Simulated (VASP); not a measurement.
Method: PBE GGA, VASP's PBE PAW potentials (set 64) (plane waves; VASP 6.6.1).

A VASP calculation is set up with these files.

### KPOINTS
```
K-points
0
gamma
  1 1 1
0 0 0
```

### POSCAR
```
Mg36Se36
1
   12.7629241815     0.0000000000     0.0000000000
   -6.3814620909    11.0530157657     0.0000000000
    0.0000000000     0.0000000000    13.7281360047
Mg Se
36 36
Direct
  0.2222220000   0.1111110000   0.2491550000
  0.1111110000   0.2222220000   0.4991550000
  0.2222220000   0.1111110000   0.7491550000
  0.1111110000   0.2222220000   0.9991550000
  0.2222220000   0.4444440000   0.2491550000
  0.1111110000   0.5555560000   0.4991550000
  0.2222220000   0.4444440000   0.7491550000
  0.1111110000   0.5555560000   0.9991550000
  0.2222220000   0.7777780000   0.2491550000
  0.1111110000   0.8888890000   0.4991550000
  0.2222220000   0.7777780000   0.7491550000
  0.1111110000   0.8888890000   0.9991550000
  0.5555560000   0.1111110000   0.2491550000
  0.4444440000   0.2222220000   0.4991550000
  0.5555560000   0.1111110000   0.7491550000
  0.4444440000   0.2222220000   0.9991550000
  0.5555560000   0.4444440000   0.2491550000
  0.4444440000   0.5555560000   0.4991550000
  0.5555560000   0.4444440000   0.7491550000
  0.4444440000   0.5555560000   0.9991550000
  0.5555560000   0.7777780000   0.2491550000
  0.4444440000   0.8888890000   0.4991550000
  0.5555560000   0.7777780000   0.7491550000
  0.4444440000   0.8888890000   0.9991550000
  0.8888890000   0.1111110000   0.2491550000
  0.7777780000   0.2222220000   0.4991550000
  0.8888890000   0.1111110000   0.7491550000
  0.7777780000   0.2222220000   0.9991550000
  0.8888890000   0.4444440000   0.2491550000
  0.7777780000   0.5555560000   0.4991550000
  0.8888890000   0.4444440000   0.7491550000
  0.7777780000   0.5555560000   0.9991550000
  0.8888890000   0.7777780000   0.2491550000
  0.7777780000   0.8888890000   0.4991550000
  0.8888890000   0.7777780000   0.7491550000
  0.7777780000   0.8888890000   0.9991550000
  0.2222220000   0.1111110000   0.4383450000
  0.1111110000   0.2222220000   0.1883450000
  0.2222220000   0.1111110000   0.9383450000
  0.1111110000   0.2222220000   0.6883450000
  0.2222220000   0.4444440000   0.4383450000
  0.1111110000   0.5555560000   0.1883450000
  0.2222220000   0.4444440000   0.9383450000
  0.1111110000   0.5555560000   0.6883450000
  0.2222220000   0.7777780000   0.4383450000
  0.1111110000   0.8888890000   0.1883450000
  0.2222220000   0.7777780000   0.9383450000
  0.1111110000   0.8888890000   0.6883450000
  0.5555560000   0.1111110000   0.4383450000
  0.4444440000   0.2222220000   0.1883450000
  0.5555560000   0.1111110000   0.9383450000
  0.4444440000   0.2222220000   0.6883450000
  0.5555560000   0.4444440000   0.4383450000
  0.4444440000   0.5555560000   0.1883450000
  0.5555560000   0.4444440000   0.9383450000
  0.4444440000   0.5555560000   0.6883450000
  0.5555560000   0.7777780000   0.4383450000
  0.4444440000   0.8888890000   0.1883450000
  0.5555560000   0.7777780000   0.9383450000
  0.4444440000   0.8888890000   0.6883450000
  0.8888890000   0.1111110000   0.4383450000
  0.7777780000   0.2222220000   0.1883450000
  0.8888890000   0.1111110000   0.9383450000
  0.7777780000   0.2222220000   0.6883450000
  0.8888890000   0.4444440000   0.4383450000
  0.7777780000   0.5555560000   0.1883450000
  0.8888890000   0.4444440000   0.9383450000
  0.7777780000   0.5555560000   0.6883450000
  0.8888890000   0.7777780000   0.4383450000
  0.7777780000   0.8888890000   0.1883450000
  0.8888890000   0.7777780000   0.9383450000
  0.7777780000   0.8888890000   0.6883450000
```

**INCAR**
```
! general
SYSTEM  = Mg36Se36
PREC    = Normal
ENCUT   = 400
LREAL   = Auto   ! projection in real space or not
LASPH   = .TRUE.   ! aspherical one-centre terms
SYMPREC = 1E-4

! electronic loop
EDIFF   = 1E-5   ! SCF stop (eV)
NELM    = 100   ! most electronic steps
NELMIN  = 4
ALGO    = Fast   ! Davidson, then RMM-DIIS
LMAXMIX = 4

! smearing
ISMEAR  = 0   ! Gaussian
SIGMA   = 0.05   ! width (eV)

! functional
GGA     = PE

! ions
IBRION  = 2
NSW     = 20   ! most ionic steps
ISIF    = 2   ! forces and stress, cell fixed
EDIFFG  = -0.03   ! ionic stop

! output
LWAVE   = .TRUE.
LCHARG  = .FALSE.
```

POTCAR, in this order: Mg Se (PBE.64 set). Program: vasp_gam.

The resulting files:

OSZICAR:
```
       N       E                     dE             d eps       ncg     rms          rms(c)
DAV:   1     0.186472748983E+04    0.18647E+04   -0.10158E+05   364   0.109E+03
DAV:   2    -0.271400431098E+02   -0.18919E+04   -0.18188E+04   506   0.201E+02
DAV:   3    -0.274931413614E+03   -0.24779E+03   -0.24664E+03   416   0.783E+01
DAV:   4    -0.282260567251E+03   -0.73292E+01   -0.73046E+01   424   0.155E+01
DAV:   5    -0.282376618720E+03   -0.11605E+00   -0.11590E+00   416   0.204E+00    0.180E+01
RMM:   6    -0.269923132655E+03    0.12453E+02   -0.23580E+01   364   0.617E+00    0.107E+01
RMM:   7    -0.268988382933E+03    0.93475E+00   -0.22473E+01   364   0.601E+00    0.590E+00
RMM:   8    -0.269432625146E+03   -0.44424E+00   -0.47783E+00   364   0.297E+00    0.297E+00
RMM:   9    -0.269037618365E+03    0.39501E+00   -0.10322E+00   364   0.147E+00    0.409E-01
RMM:  10    -0.269083438377E+03   -0.45820E-01   -0.41546E-01   364   0.853E-01    0.916E-01
RMM:  11    -0.269058821903E+03    0.24616E-01   -0.51541E-02   364   0.370E-01    0.313E-01
RMM:  12    -0.269057264245E+03    0.15577E-02   -0.13255E-02   364   0.173E-01    0.972E-02
RMM:  13    -0.269057396922E+03   -0.13268E-03   -0.33519E-03   364   0.869E-02    0.137E-02
RMM:  14    -0.269057430423E+03   -0.33501E-04   -0.34494E-04   341   0.331E-02    0.178E-02
RMM:  15    -0.269057438766E+03   -0.83429E-05   -0.57534E-05   333   0.134E-02
   1 F= -.26905744E+03 E0= -.26905744E+03  d E =-.269057E+03
```

OUTCAR:
```
------------------------ aborting loop because EDIFF is reached ----------------------------------------
  FORCE on cell =-STRESS in cart. coord.  units (eV):
  Direction    XX          YY          ZZ          XY          YZ          ZX
  --------------------------------------------------------------------------------------
  Total        5.3906445      5.3906437     -3.0021300     -0.0000000      0.0000000      0.0000000
  in kB        4.4597316      4.4597309     -2.4836908     -0.0000000      0.0000000      0.0000000
  external PRESSURE =       2.1452572 kB  Pullay stress =       0.0000000 kB
  volume of cell :     1936.61
      direct lattice vectors                 reciprocal lattice vectors
    12.762924182  0.000000000  0.000000000     0.078351950  0.045236523  0.000000000
    -6.381462091 11.053015766  0.000000000     0.000000000  0.090473046  0.000000000
     0.000000000  0.000000000 13.728136005     0.000000000  0.000000000  0.072843101
 POSITION                                       TOTAL-FORCE (eV/Angst)
 -----------------------------------------------------------------------------------
      2.12715      1.22811      3.42043        -0.000000     -0.000000     -0.018901
     -0.00000      2.45622      6.85247        -0.000000     -0.000000     -0.018901
      2.12715      1.22811     10.28450        -0.000000     -0.000000     -0.018901
     -0.00000      2.45622     13.71654        -0.000000     -0.000000     -0.018901
     -0.00000      4.91245      3.42043        -0.000000     -0.000000     -0.018901
     -2.12716      6.14057      6.85247        -0.000000     -0.000000     -0.018901
     -0.00000      4.91245     10.28450        -0.000000     -0.000000     -0.018901
     -2.12716      6.14057     13.71654        -0.000000     -0.000000     -0.018901
     -2.12716      8.59679      3.42043        -0.000000     -0.000000     -0.018901
     -4.25431      9.82490      6.85247        -0.000000     -0.000000     -0.018901
     -2.12716      8.59679     10.28450        -0.000000     -0.000000     -0.018901
     -4.25431      9.82490     13.71654        -0.000000     -0.000000     -0.018901
      6.38147      1.22811      3.42043        -0.000000     -0.000000     -0.018901
      4.25430      2.45622      6.85247        -0.000000     -0.000000     -0.018901
      6.38147      1.22811     10.28450        -0.000000     -0.000000     -0.018901
      4.25430      2.45622     13.71654        -0.000000     -0.000000     -0.018901
      4.25432      4.91245      3.42043        -0.000000     -0.000000     -0.018901
      2.12715      6.14057      6.85247        -0.000000     -0.000000     -0.018901
      4.25432      4.91245     10.28450        -0.000000     -0.000000     -0.018901
      2.12715      6.14057     13.71654        -0.000000     -0.000000     -0.018901
      2.12716      8.59679      3.42043        -0.000000     -0.000000     -0.018901
     -0.00001      9.82490      6.85247        -0.000000     -0.000000     -0.018901
      2.12716      8.59679     10.28450        -0.000000     -0.000000     -0.018901
     -0.00001      9.82490     13.71654        -0.000000     -0.000000     -0.018901
     10.63577      1.22811      3.42043        -0.000000     -0.000000     -0.018901
      8.50862      2.45622      6.85247        -0.000000     -0.000000     -0.018901
     10.63577      1.22811     10.28450        -0.000000     -0.000000     -0.018901
      8.50862      2.45622     13.71654        -0.000000     -0.000000     -0.018901
      8.50862      4.91245      3.42043        -0.000000     -0.000000     -0.018901
      6.38146      6.14057      6.85247        -0.000000     -0.000000     -0.018901
      8.50862      4.91245     10.28450        -0.000000     -0.000000     -0.018901
      6.38146      6.14057     13.71654        -0.000000     -0.000000     -0.018901
      6.38146      8.59679      3.42043        -0.000000     -0.000000     -0.018901
      4.25431      9.82490      6.85247        -0.000000     -0.000000     -0.018901
      6.38146      8.59679     10.28450        -0.000000     -0.000000     -0.018901
      4.25431      9.82490     13.71654        -0.000000     -0.000000     -0.018901
      2.12715      1.22811      6.01766        -0.000000      0.000000      0.018901
     -0.00000      2.45622      2.58563        -0.000000     -0.000000      0.018901
      2.12715      1.22811     12.88173         0.000000     -0.000000      0.018901
     -0.00000      2.45622      9.44969         0.000000     -0.000000      0.018901
     -0.00000      4.91245      6.01766         0.000000      0.000000      0.018901
     -2.12716      6.14057      2.58563        -0.000000      0.000000      0.018901
     -0.00000      4.91245     12.88173         0.000000      0.000000      0.018901
     -2.12716      6.14057      9.44969        -0.000000     -0.000000      0.018901
     -2.12716      8.59679      6.01766         0.000000      0.000000      0.018901
     -4.25431      9.82490      2.58563        -0.000000      0.000000      0.018901
     -2.12716      8.59679     12.88173         0.000000      0.000000      0.018901
     -4.25431      9.82490      9.44969         0.000000     -0.000000      0.018901
      6.38147      1.22811      6.01766         0.000000      0.000000      0.018901
      4.25430      2.45622      2.58563        -0.000000     -0.000000      0.018901
      6.38147      1.22811     12.88173         0.000000      0.000000      0.018901
      4.25430      2.45622      9.44969        -0.000000     -0.000000      0.018901
      4.25432      4.91245      6.01766         0.000000      0.000000      0.018901
      2.12715      6.14057      2.58563         0.000000      0.000000      0.018901
      4.25432      4.91245     12.88173         0.000000     -0.000000      0.018901
      2.12715      6.14057      9.44969         0.000000      0.000000      0.018901
      2.12716      8.59679      6.01766         0.000000      0.000000      0.018901
     -0.00001      9.82490      2.58563        -0.000000      0.000000      0.018901
      2.12716      8.59679     12.88173        -0.000000     -0.000000      0.018901
     -0.00001      9.82490      9.44969        -0.000000     -0.000000      0.018901
     10.63577      1.22811      6.01766         0.000000      0.000000      0.018901
      8.50862      2.45622      2.58563        -0.000000     -0.000000      0.018901
     10.63577      1.22811     12.88173         0.000000      0.000000      0.018901
      8.50862      2.45622      9.44969         0.000000     -0.000000      0.018901
      8.50862      4.91245      6.01766         0.000000      0.000000      0.018901
      6.38146      6.14057      2.58563        -0.000000      0.000000      0.018901
      8.50862      4.91245     12.88173         0.000000      0.000000      0.018901
      6.38146      6.14057      9.44969         0.000000      0.000000      0.018901
      6.38146      8.59679      6.01766         0.000000      0.000000      0.018901
      4.25431      9.82490      2.58563        -0.000000      0.000000      0.018901
      6.38146      8.59679     12.88173         0.000000      0.000000      0.018901
      4.25431      9.82490      9.44969        -0.000000     -0.000000      0.018901
 -----------------------------------------------------------------------------------
    total drift:                                0.000000      0.000000     -0.055133
  FREE ENERGIE OF THE ION-ELECTRON SYSTEM (eV)
  ---------------------------------------------------
  free  energy   TOTEN  =      -269.0574387662 eV

  energy  without entropy=     -269.0574387662  energy(sigma->0) =     -269.05743877

 reached required accuracy - stopping structural energy minimisation
```
(Selected blocks of OUTCAR.)

The supercell is sampled at Γ alone, which is coarse: total energies, pressure and levels can be off, energies of defects by several tenths of an eV.

The cell is a supercell, built from a database entry that may be metastable or hypothetical.
